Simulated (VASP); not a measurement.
# HoSe (Pm-3m) in VASP: single point with PBE+U

Aim: the single point of HoSe with PBE+U.

Everything below comes from runs of VASP 6.6.1. Logs are shortened: lines on timing, memory, paths and dates and some standing lists are left out, and cuts for length are marked.

### Step 1. The cell of the first run

The structure is cubic, space group Pm-3m (No. 221). The conventional cell has a = 3.453 Å, b = 3.453 Å, c = 3.453 Å, α = 90.00°, β = 90.00°, γ = 90.00°. Within 3.9 Å of Ho (site symmetry m-3m) lie 8 Se at 2.99 Å and 6 Ho at 3.45 Å. Se (site symmetry m-3m) has 8 Ho at 2.99 Å and 6 Se at 3.45 Å within 3.9 Å.

### Step 2. Single point, PBE+U, non-collinear spin, zero start, spin-orbit coupling

INCAR reads:

```
SYSTEM = HoSe
ALGO     = Normal         ! electronic algorithm
EDIFF    = 1E-6           ! SCF threshold, eV
ENCUT    = 600            ! plane-wave cutoff, eV
GGA      = PE             ! functional
GGA_COMPAT= .False.      
ISIF     = 2              ! what is computed and relaxed
ISMEAR   = 0              ! smearing method
LASPH    = .True.         ! aspherical terms in the spheres
LCHARG   = .False.        ! write CHGCAR
LDAU     = .True.         ! DFT+U
LDAUJ    = 0 0          
LDAUL    = 3 -1           ! shell
LDAUPRINT= 1            
LDAUTYPE = 2            
LDAUU    = 4 0            ! U, eV
LMAXMIX  = 6              ! l up to which the mixer works
LORBIT   = 11             ! projections on sites
LORBMOM  = .True.       
LREAL    = .False.        ! projectors in reciprocal space
LSORBIT  = .True.         ! spin-orbit coupling
LWAVE    = .False.        ! write WAVECAR
MAGMOM   = 0 0 0 0 0 0    ! initial moments
NBANDS   = 39             ! bands
NELM     = 200            ! most SCF steps
PREC     = Accurate       ! precision mode
SIGMA    = 0.05           ! smearing width, eV
```

KPOINTS reads:

```
k-points
0
Gamma
  6 6 6
  0 0 0
```

POSCAR reads:

```
HoSe
1.0
    3.4525344100      0.0000000000      0.0000000000
    0.0000000000      3.4525344100      0.0000000000
    0.0000000000      0.0000000000      3.4525344100
Ho Se
1 1
Direct
    0.0000000000      0.0000000000      0.0000000000
    0.5000000000      0.5000000000      0.5000000000
```

Potentials or basis: VASP PAW PBE potentials, release 64 (Ho, Se).

Launch:

```bash
cat potpaw_PBE.64/Ho/POTCAR potpaw_PBE.64/Se/POTCAR > POTCAR
mpirun -np 1 vasp_ncl > vasp.out
```

OUTCAR:

```text
SYSTEM = HoSe
   EDIFF = 1E-6
   ENCUT = 600
   GGA = PE
   ISIF = 2
   ISMEAR = 0
   LASPH = .True.
   LORBIT = 11
   LREAL = .False.
   LSORBIT = .True.
   NELM = 200
   PREC = Accurate

 ion  position               nearest neighbor table
   1  0.000  0.000  0.000-   2 2.99   2 2.99   2 2.99   2 2.99   2 2.99   2 2.99   2 2.99   2 2.99

   2  0.500  0.500  0.500-   1 2.99   1 2.99   1 2.99   1 2.99   1 2.99   1 2.99   1 2.99   1 2.99

  LATTYP: Found a simple cubic cell.
 ALAT       =     3.4525344100

  Lattice vectors:

 A1 = (   3.4525344100,   0.0000000000,   0.0000000000)
 A2 = (   0.0000000000,   3.4525344100,   0.0000000000)
 A3 = (   0.0000000000,   0.0000000000,   3.4525344100)

Analysis of symmetry for initial positions (statically):
=====================================================================
 Subroutine PRICEL returns:
 Original cell was already a primitive cell.

 Routine SETGRP: Setting up the symmetry group for a
 simple cubic supercell.

 Subroutine GETGRP returns: Found 48 space group operations
 (whereof 48 operations were pure point group operations)
 out of a pool of 48 trial point group operations.

The static configuration has the point symmetry O_h .

Analysis of symmetry for dynamics (positions and initial velocities):
=====================================================================
 Subroutine PRICEL returns:
 Original cell was already a primitive cell.

 Routine SETGRP: Setting up the symmetry group for a
 simple cubic supercell.

 Subroutine GETGRP returns: Found 48 space group operations
 (whereof 48 operations were pure point group operations)
 out of a pool of 48 trial point group operations.

The dynamic configuration has the point symmetry O_h .

Analysis of structural, dynamic, and magnetic symmetry:
=====================================================================
 Subroutine PRICEL returns:
 Original cell was already a primitive cell.

 Routine SETGRP: Setting up the symmetry group for a
 simple cubic supercell.

 Subroutine GETGRP returns: Found 48 space group operations
 (whereof 48 operations were pure point group operations)
 out of a pool of 48 trial point group operations.

The overall configuration has the point symmetry O_h .

 Subroutine INISYM returns: Found 48 space group operations
 (whereof 48 operations are pure point group operations),
 and found     1 'primitive' translations
[... 1081 lines left out ...]

  FREE ENERGIE OF THE ION-ELECTRON SYSTEM (eV)
  ---------------------------------------------------
  free  energy   TOTEN  =        -9.9623698480 eV

  energy  without entropy=       -9.9332435025  energy(sigma->0) =       -9.94780668

 orbital moment (x)

 # of ion     p       d       f       tot
 ------------------------------------------------
  1         0.000   0.000   0.000   0.000
  2         0.000  -0.000   0.000  -0.000
 ------------------------------------------------
            0.000   0.000   0.000   0.000

 orbital moment (y)

 # of ion     p       d       f       tot
 ------------------------------------------------
  1         0.000   0.000   0.000   0.000
  2        -0.000   0.000   0.000   0.000
 ------------------------------------------------
           -0.000   0.000   0.000   0.000

 orbital moment (z)

 # of ion     p       d       f       tot
 ------------------------------------------------
  1         0.000   0.000  -0.000  -0.000
  2         0.000   0.000   0.000   0.000
 ------------------------------------------------
            0.000   0.000  -0.000  -0.000

 Spin-Orbit-Coupling matrix elements

 Ion:    1  E_soc:     -2.6276596
 l=   1
     0.0000000    -0.2062150    -0.2062150
    -0.2062150     0.0000000    -0.2062150
    -0.2062150    -0.2062150     0.0000000
 l=   2
     0.0000000    -0.0002524     0.0000000    -0.0002524    -0.0010688
    -0.0002524     0.0000000    -0.0008016    -0.0002524    -0.0002672
     0.0000000    -0.0008016     0.0000000    -0.0008016     0.0000000
    -0.0002524    -0.0002524    -0.0008016     0.0000000    -0.0002672
    -0.0010688    -0.0002672     0.0000000    -0.0002672     0.0000000
 l=   3
     0.0000000    -0.0618967     0.0000000     0.0000000     0.0000000    -0.0515175    -0.0136195
    -0.0618967     0.0000000    -0.1031611     0.0000000    -0.1031611    -0.1650578    -0.0618967
     0.0000000    -0.1031611     0.0000000    -0.0322502    -0.0517298     0.0184184     0.0000000
     0.0000000     0.0000000    -0.0322502     0.0000000    -0.0322502     0.0000000     0.0000000
     0.0000000    -0.1031611    -0.0517298    -0.0322502     0.0000000     0.0184184     0.0000000
    -0.0515175    -0.1650578     0.0184184     0.0000000     0.0184184     0.0000000    -0.0515175
    -0.0136195    -0.0618967     0.0000000     0.0000000     0.0000000    -0.0515175     0.0000000

 Ion:    2  E_soc:     -0.0374784
 l=   1
     0.0000000    -0.0062626    -0.0062626
    -0.0062626     0.0000000    -0.0062626
    -0.0062626    -0.0062626     0.0000000
 l=   2
     0.0000000    -0.0000004     0.0000000    -0.0000004     0.0000166
    -0.0000004     0.0000000     0.0000125    -0.0000004     0.0000042
     0.0000000     0.0000125     0.0000000     0.0000125     0.0000000
    -0.0000004    -0.0000004     0.0000125     0.0000000     0.0000042
     0.0000166     0.0000042     0.0000000     0.0000042     0.0000000
 l=   3
     0.0000000     0.0000000     0.0000000     0.0000000     0.0000000     0.0000000     0.0000000
     0.0000000     0.0000000     0.0000000     0.0000000     0.0000000     0.0000000     0.0000000
     0.0000000     0.0000000     0.0000000     0.0000000     0.0000000     0.0000000     0.0000000
     0.0000000     0.0000000     0.0000000     0.0000000     0.0000000     0.0000000     0.0000000
     0.0000000     0.0000000     0.0000000     0.0000000     0.0000000     0.0000000     0.0000000
     0.0000000     0.0000000     0.0000000     0.0000000     0.0000000     0.0000000     0.0000000
     0.0000000     0.0000000     0.0000000     0.0000000     0.0000000     0.0000000     0.0000000

 total charge

# of ion       s       p       d       f       tot
--------------------------------------------------
    1        2.051   5.786   0.364  10.589  18.790
    2        1.439   2.511   0.032   0.000   3.982
--------------------------------------------------
tot          3.491   8.297   0.396  10.589  22.772

 magnetization (x)

# of ion       s       p       d       f       tot
--------------------------------------------------
    1       -0.000  -0.000   0.000   0.000   0.000
    2       -0.000  -0.000  -0.000   0.000  -0.000
--------------------------------------------------
tot         -0.000  -0.000   0.000   0.000  -0.000

 magnetization (y)

# of ion       s       p       d       f       tot
--------------------------------------------------
    1       -0.000  -0.000   0.000  -0.000  -0.000
    2        0.000  -0.000  -0.000   0.000  -0.000
--------------------------------------------------
tot         -0.000  -0.000   0.000  -0.000  -0.000

 magnetization (z)

# of ion       s       p       d       f       tot
--------------------------------------------------
    1       -0.000  -0.000   0.000   0.000   0.000
    2        0.000   0.000  -0.000   0.000   0.000
--------------------------------------------------
tot          0.000  -0.000  -0.000   0.000   0.000
```

OSZICAR:

```text
N       E                     dE             d eps       ncg     rms          rms(c)
DAV:   1     0.212571978356E+03    0.21257E+03   -0.10203E+04  2377   0.801E+03
DAV:   2     0.374713043872E+02   -0.17510E+03   -0.16187E+03  2295   0.868E+02
DAV:   3    -0.118219648697E+01   -0.38654E+02   -0.37023E+02  2277   0.213E+02
DAV:   4    -0.619037397712E+01   -0.50082E+01   -0.48901E+01  2880   0.654E+01
[... 24 lines left out ...]
DAV:  29    -0.996235912890E+01   -0.49249E-05   -0.30823E-07  1200   0.146E-01    0.159E-02
DAV:  30    -0.996236322680E+01   -0.40979E-05   -0.41409E-07  1204   0.162E-01    0.201E-02
DAV:  31    -0.996236670123E+01   -0.34744E-05   -0.43789E-07  1190   0.176E-01    0.470E-02
DAV:  32    -0.996236904104E+01   -0.23398E-05   -0.89556E-07  1206   0.214E-01    0.114E-02
DAV:  33    -0.996236984797E+01   -0.80693E-06   -0.34479E-06  1483   0.628E-02
   1 F= -.99623698E+01 E0= -.99478067E+01  d E =-.291263E-01  mag=     0.0000    -0.0000    -0.0000
```

stdout:

```text
POSCAR found type information on POSCAR HoSe
 POSCAR found :  2 types and       2 ions
 scaLAPACK will be used
 LDA part: xc-table for (Slater+PW92), standard interpolation
 POSCAR, INCAR and KPOINTS ok, starting setup
 FFT: planning ... GRIDC
 FFT: planning ... GRID_SOFT
 FFT: planning ... GRID
 WAVECAR not read
 entering main loop
```

It took 4 min on 1 thread of Intel Xeon 8481C, shared host; peak memory 0.3 GiB.

What came out:

* Free energy: -9.9624 eV
* Pressure: 12.6 GPa
* Net moment: 0.00 μB per cell
* Valence electrons inside the program's atomic spheres: Ho 18.79; Se 3.98

Moments on the atoms (μB; x, y, z):
```
Ho  0.00 0.00 0.00
Se  0.00 0.00 0.00
```

Caveat: the magnetic or orbital state may not be the lowest; the cell stands under pressure. The state reached can hang on the start; a lower one may exist.
